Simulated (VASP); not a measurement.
These are PBE GGA, VASP's PBE PAW potentials (set 64) (plane waves; VASP) values and carry that method's errors.

VASP input:

**KPOINTS**
```
K-points
0
gamma
17 17 17
0 0 0
```

**INCAR**
```
# general
SYSTEM = MgS
PREC   = Accurate
ENCUT  = 300
LREAL  = .FALSE.
LASPH  = .TRUE.

# electronic loop
EDIFF  = 1E-6
NELM   = 100
ALGO   = Normal

# smearing
ISMEAR = 0
SIGMA  = 0.05

# functional
GGA    = PE

# ions
ISIF   = 2

# output
LWAVE  = .FALSE.
LCHARG = .FALSE.
```

POSCAR:
```
MgS
1
    0.0000000000     2.5945030000     2.5945030000
    2.5945030000     0.0000000000     2.5945030000
    2.5945030000     2.5945030000     0.0000000000
Mg S
1 1
Direct
  0.0000000000   0.0000000000   0.0000000000
  0.5000000000   0.5000000000   0.5000000000
```

POTCAR, in this order: Mg S (PBE.64 set). Program: vasp_std.

Output

**OSZICAR**
```
       N       E                     dE             d eps       ncg     rms          rms(c)
DAV:   1     0.132949384003E+02    0.13295E+02   -0.28258E+03  2872   0.511E+02
DAV:   2    -0.835972696303E+01   -0.21655E+02   -0.20404E+02  3712   0.886E+01
DAV:   3    -0.889618033076E+01   -0.53645E+00   -0.53645E+00  3168   0.185E+01
DAV:   4    -0.889817073844E+01   -0.19904E-02   -0.19904E-02  4320   0.121E+00
DAV:   5    -0.889817156898E+01   -0.83054E-06   -0.83053E-06  3208   0.229E-02    0.450E+00
DAV:   6    -0.853771892587E+01    0.36045E+00   -0.92516E-01  2752   0.478E+00    0.354E+00
DAV:   7    -0.849748529505E+01    0.40234E-01   -0.23751E-01  3400   0.260E+00    0.232E+00
DAV:   8    -0.849766729352E+01   -0.18200E-03   -0.12870E-02  3112   0.943E-01    0.874E-01
DAV:   9    -0.849751043955E+01    0.15685E-03   -0.49904E-04  3344   0.179E-01    0.266E-01
DAV:  10    -0.849755014182E+01   -0.39702E-04   -0.13377E-04  3696   0.761E-02    0.134E-02
DAV:  11    -0.849754792496E+01    0.22169E-05   -0.19014E-05  3264   0.225E-02    0.107E-02
DAV:  12    -0.849754787816E+01    0.46793E-07   -0.36185E-07  1712   0.519E-03
   1 F= -.84975479E+01 E0= -.84975479E+01  d E =-.222161E-15
```

File OUTCAR:
```
------------------------ aborting loop because EDIFF is reached ----------------------------------------
  FORCE on cell =-STRESS in cart. coord.  units (eV):
  Direction    XX          YY          ZZ          XY          YZ          ZX
  --------------------------------------------------------------------------------------
  Total        0.2989654      0.2989654      0.2989654      0.0000000      0.0000000      0.0000000
  in kB       13.7132035     13.7132035     13.7132035      0.0000000      0.0000000      0.0000000
  external PRESSURE =      13.7132035 kB  Pullay stress =       0.0000000 kB
  volume of cell :       34.93
      direct lattice vectors                 reciprocal lattice vectors
     0.000000000  2.594503000  2.594503000    -0.192715137  0.192715137  0.192715137
     2.594503000  0.000000000  2.594503000     0.192715137 -0.192715137  0.192715137
     2.594503000  2.594503000  0.000000000     0.192715137  0.192715137 -0.192715137
 POSITION                                       TOTAL-FORCE (eV/Angst)
 -----------------------------------------------------------------------------------
      0.00000      0.00000      0.00000         0.000000      0.000000     -0.000000
      2.59450      2.59450      2.59450        -0.000000     -0.000000      0.000000
 -----------------------------------------------------------------------------------
    total drift:                               -0.000000     -0.000000      0.000000
  FREE ENERGIE OF THE ION-ELECTRON SYSTEM (eV)
  ---------------------------------------------------
  free  energy   TOTEN  =        -8.4975478782 eV

  energy  without entropy=       -8.4975478782  energy(sigma->0) =       -8.49754788
```
(Selected blocks of OUTCAR.)

The structure comes from a computed database's MgS entry; how it stands against other phases isn't given here. The cell was not relaxed at this level. The run is one of a series of settings (KPOINTS 17×17×17 Γ-centred mesh against the base run), some of them coarse on purpose.
